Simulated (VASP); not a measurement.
```xyz
64
Lattice="11.4648 0.0000 0.0000 0.0000 11.4648 0.0000 0.0000 0.0000 11.4648" Properties=species:S:1:pos:R:3 pbc="T T T"
Al     5.7324     0.0000     0.0000
Al     8.5986     2.8662     0.0000
Al     8.5986     0.0000     2.8662
Al     0.0000     0.0000     0.0000
Al     2.8662     2.8662     0.0000
Al     5.7324     5.7324     0.0000
Al     8.5986     8.5986     0.0000
Al     2.8662     0.0000     2.8662
Al     5.7324     2.8662     2.8662
Al     8.5986     5.7324     2.8662
Al     5.7324     0.0000     5.7324
Al     8.5986     2.8662     5.7324
Al     8.5986     0.0000     8.5986
Al     0.0000     5.7324     0.0000
Al     2.8662     8.5986     0.0000
Al     0.0000     2.8662     2.8662
Al     2.8662     5.7324     2.8662
Al     5.7324     8.5986     2.8662
Al     0.0000     0.0000     5.7324
Al     2.8662     2.8662     5.7324
Al     8.5986     8.5986     5.7324
Al     2.8662     0.0000     8.5986
Al     5.7324     2.8662     8.5986
Al     8.5986     5.7324     8.5986
Al     0.0000     8.5986     2.8662
Al     0.0000     5.7324     5.7324
Al     2.8662     8.5986     5.7324
Al     0.0000     2.8662     8.5986
Al     2.8662     5.7324     8.5986
Al     5.7324     8.5986     8.5986
Al     0.0000     8.5986     8.5986
As     7.1655     1.4331     1.4331
As    10.0317     4.2993     1.4331
As    10.0317     1.4331     4.2993
As     1.4331     1.4331     1.4331
As     4.2993     4.2993     1.4331
As     7.1655     7.1655     1.4331
As    10.0317    10.0317     1.4331
As     4.2993     1.4331     4.2993
As     7.1703     4.3466     4.3396
As    10.0317     7.1655     4.2993
As     7.1655     1.4331     7.1655
As    10.0317     4.2993     7.1655
As    10.0317     1.4331    10.0317
As     1.4331     7.1655     1.4331
As     4.2993    10.0317     1.4331
As     1.4331     4.2993     4.2993
As     4.3100     7.1849     4.3034
As     7.1655    10.0317     4.2993
As     1.4331     1.4331     7.1655
As     4.3116     4.3468     7.1823
As     7.1414     7.1240     7.1831
As    10.0317    10.0317     7.1655
As     4.2993     1.4331    10.0317
As     7.1655     4.2993    10.0317
As    10.0317     7.1655    10.0317
As     1.4331    10.0317     4.2993
As     1.4331     7.1655     7.1655
As     4.2993    10.0317     7.1655
As     1.4331     4.2993    10.0317
As     4.2993     7.1655    10.0317
As     7.1655    10.0317    10.0317
As     1.4331    10.0317    10.0317
Be     5.7270     5.7045     5.7715
```
Cell charge +1.

Method: PBE GGA, VASP's PBE PAW potentials (set 64) (plane waves; VASP 6.6.1). Run with PREC = Normal, LREAL = Auto, ISYM = 0, NELECT = 254.0, EDIFF = 1E-5, 400 eV cut-off, 1×1×1 Γ-centred mesh, Gaussian smearing of 0.050 eV, potentials Al As Be.

The cell is charged, with a uniform compensating background. The supercell is sampled at Γ alone, which is coarse: total energies, pressure and levels can be off, energies of defects by several tenths of an eV.

Problem. The ions are relaxed. Which structure does the run end with?

Solution. 
```xyz
64
Lattice="11.4648 0.0000 0.0000 0.0000 11.4648 0.0000 0.0000 0.0000 11.4648" Properties=species:S:1:pos:R:3 pbc="T T T"
Al     5.7335     0.0014     0.0021
Al     8.5975     2.8666     0.0017
Al     8.5967    11.4623     2.8710
Al     0.0008    11.4638     0.0010
Al     2.8709     2.8681     0.0045
Al     5.7329     5.7316     0.0027
Al     8.5968     8.5953     0.0023
Al     2.8712     0.0033     2.8716
Al     5.7591     2.9074     2.9099
Al     8.5608     5.7095     2.9080
Al     5.7330    11.4647     5.7329
Al     8.5614     2.9044     5.7113
Al     8.5962     0.0008     8.5966
Al    11.4647     5.7302     0.0032
Al     2.8684     8.5966     0.0017
Al     0.0032     2.8683     2.8708
Al     2.9057     5.7542     2.9062
Al     5.7113     8.5598     2.9061
Al    11.4644     0.0001     5.7339
Al     2.9064     2.9051     5.7594
Al     8.5591     8.5567     5.7592
Al     2.8692    11.4631     8.5972
Al     5.7097     2.9029     8.5637
Al     8.5633     5.7526     8.5652
Al    11.4635     8.5956     2.8709
Al     0.0010     5.7321     5.7329
Al     2.9043     8.5611     5.7117
Al     0.0004     2.8669     8.5978
Al     2.9008     5.7115     8.5667
Al     5.7547     8.5613     8.5653
Al     0.0007     8.5965     8.5970
As     7.1622     1.4439     1.4438
As    10.0216     4.3033     1.4437
As    10.0221     1.4440     4.3016
As     1.4327     1.4340     1.4327
As     4.3012     4.3012     1.4418
As     7.1645     7.1656     1.4398
As    10.0313    10.0332     1.4324
As     4.3015     1.4441     4.3014
As     7.0717     4.3974     4.3958
As    10.0245     7.1659     4.3005
As     7.1631     1.4426     7.1633
As    10.0256     4.3015     7.1642
As    10.0314     1.4333    10.0314
As     1.4403     7.1639     1.4421
As     4.3023    10.0261     1.4424
As     1.4403     4.3016     4.3006
As     4.3894     7.0774     4.3902
As     7.1642    10.0255     4.3008
As     1.4416     1.4425     7.1620
As     4.3853     4.3940     7.0810
As     7.0733     7.0757     7.0807
As    10.0213    10.0249     7.1620
As     4.3012     1.4428    10.0230
As     7.1643     4.3005    10.0263
As    10.0239     7.1641    10.0235
As     1.4407    10.0264     4.3016
As     1.4386     7.1665     7.1641
As     4.3002    10.0268     7.1641
As     1.4407     4.3028    10.0251
As     4.2990     7.1664    10.0272
As     7.1623    10.0265    10.0238
As     1.4323    10.0333    10.0311
Be     5.7321     5.7280     5.7447
```
Cell charge +1.

Problem. How much energy does the relaxation gain?

Solution. The energy (σ→0) changes by -4.9 meV/atom, in 10 ionic steps.

| step | E(σ→0) (eV) | max force (eV/Å) | pressure (GPa) | volume (Å³) |
|---|---|---|---|---|
| 1 | -298.5641 | 0.846 | -1.04 | 1506.97 |
| 2 | -298.7005 | 0.615 | -1.07 | 1506.97 |
| 3 | -298.7974 | 0.409 | -1.13 | 1506.97 |
| 4 | -298.8001 | 0.362 | -1.12 | 1506.97 |
| 5 | -298.8579 | 0.169 | -1.16 | 1506.97 |
| 6 | -298.8646 | 0.122 | -1.18 | 1506.97 |
| 7 | -298.8647 | 0.118 | -1.18 | 1506.97 |
| 8 | -298.8741 | 0.042 | -1.18 | 1506.97 |
| 9 | -298.8747 | 0.057 | -1.18 | 1506.97 |
| 10 | -298.8762 | 0.026 | -1.18 | 1506.97 |

The cell is a supercell with a defect, built from AlAs (zinc blende): Be_Al, charge +1. The run is not spin-polarised, so no state with unpaired spins was tried.
